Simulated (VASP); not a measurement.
VASP runs on Tc (hcp) share one base input (PBE GGA, plane waves, VASP's PBE PAW potentials (set 64)) and change the settings named in each case.

**INCAR**
```
SYSTEM = Tc
SIGMA = 0.1
LWAVE = .FALSE.
ALGO = Normal   ! blocked Davidson
LREAL = .FALSE.   ! projection in real space or not
ENCUT = 400
ISMEAR = 1   ! Methfessel-Paxton
GGA = PE   ! PBE
LCHARG = .FALSE.
LASPH = .TRUE.   ! aspherical one-centre terms
LMAXMIX = 4
EDIFF = 1E-6
PREC = Accurate
NELM = 100
ISIF = 2   ! forces and stress, cell fixed
```

### KPOINTS
```
Regular mesh
0
G
14 14 8
0 0 0
```

**POSCAR**
```
Tc
1
    1.3790380000    -2.3367110000     0.0000000000
    1.3790380000     2.3367110000     0.0000000000
    0.0000000000     0.0000000000     4.3470930000
Tc
2
Direct
  0.3333330000   0.6666670000   0.2500000000
  0.6767050000   0.3433710000   0.7500000000
```

POTCAR, in this order: Tc_pv (PBE.64 set). Program: vasp_std.

```json
[
 {"change": "base run", "E(σ→0) (eV/atom)": "-10.3356", "pressure (GPa)": "7.84", "largest force (eV/Å)": "0.128", "−TS (eV)": "-0.0001", "irreducible k-points": "500"},
 {"change": "KPOINTS 3×3×2 Monkhorst-Pack mesh", "E(σ→0) (eV/atom)": "-9.9342", "pressure (GPa)": "19.38", "largest force (eV/Å)": "0.426", "−TS (eV)": "-0.0056", "irreducible k-points": "5"},
 {"change": "KPOINTS 9×9×5 Monkhorst-Pack mesh", "E(σ→0) (eV/atom)": "-10.3293", "pressure (GPa)": "8.25", "largest force (eV/Å)": "0.164", "−TS (eV)": "0.0013", "irreducible k-points": "123"},
 {"change": "KPOINTS 10×10×6 Monkhorst-Pack mesh", "E(σ→0) (eV/atom)": "-10.3420", "pressure (GPa)": "8.14", "largest force (eV/Å)": "0.159", "−TS (eV)": "0.0015", "irreducible k-points": "150"},
 {"change": "KPOINTS 15×15×9 Monkhorst-Pack mesh", "E(σ→0) (eV/atom)": "[?]", "pressure (GPa)": "[?]", "largest force (eV/Å)": "[?]", "−TS (eV)": "[?]", "irreducible k-points": "565"}
]
```

Task: Complete the blanks.

Result: 
- KPOINTS 15×15×9 Monkhorst-Pack mesh, E(σ→0) (eV/atom): -10.3336
- KPOINTS 15×15×9 Monkhorst-Pack mesh, pressure (GPa): 7.89
- KPOINTS 15×15×9 Monkhorst-Pack mesh, largest force (eV/Å): 0.118
- KPOINTS 15×15×9 Monkhorst-Pack mesh, −TS (eV): -0.0002

Left out are runs that ran out of time, are held back, or changed the cell or the kind of run, fixed moments of cells without a moment, rows past the twelfth, gaps on odd meshes, pressures of charged cells and columns that move by less than the noise.

The compound is Tc in the hcp structure. The cell was not relaxed at this level, it is distorted from the ideal structure.
